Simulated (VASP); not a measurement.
Computed with PBEsol GGA, VASP's PBE PAW potentials (set 64) (plane waves; VASP). For the alloy's cell: Run with 400 eV cut-off, 11×11×10 Γ-centred mesh, tetrahedra with Blöchl corrections, potentials Rh_pv Ag.

```tsv
end member	E (eV/atom)	V (Å³/atom)	gap (eV)
Ag (fcc)	-3.3087	16.55	0.00
Rh (fcc)	-8.1373	13.45	0.00
```

An ordered cell with a fraction 0.50 of the second end member relaxes to

```yaml
crystal:
  lattice:
    - [3.80024, 0.00000, 0.00000]
    - [0.00000, 3.80024, 0.00000]
    - [0.00000, 0.00000, 4.13802]
  atoms:
    - { symbol: Rh, position: [0.00000, 0.00000, 0.00000] }
    - { symbol: Rh, position: [0.50000, 0.50000, 0.00000] }
    - { symbol: Ag, position: [0.50000, 0.00000, 0.50000] }
    - { symbol: Ag, position: [0.00000, 0.50000, 0.50000] }
```

Task: Estimate the mixing energy, the deviation from a linear volume and the gap.

Result: Its energy is -5.3634 eV/atom, so the mixing energy is 360 meV/atom. The volume of 14.94 Å³/atom lies -0.4 % from the linear mean. The cell is without a gap at this level.
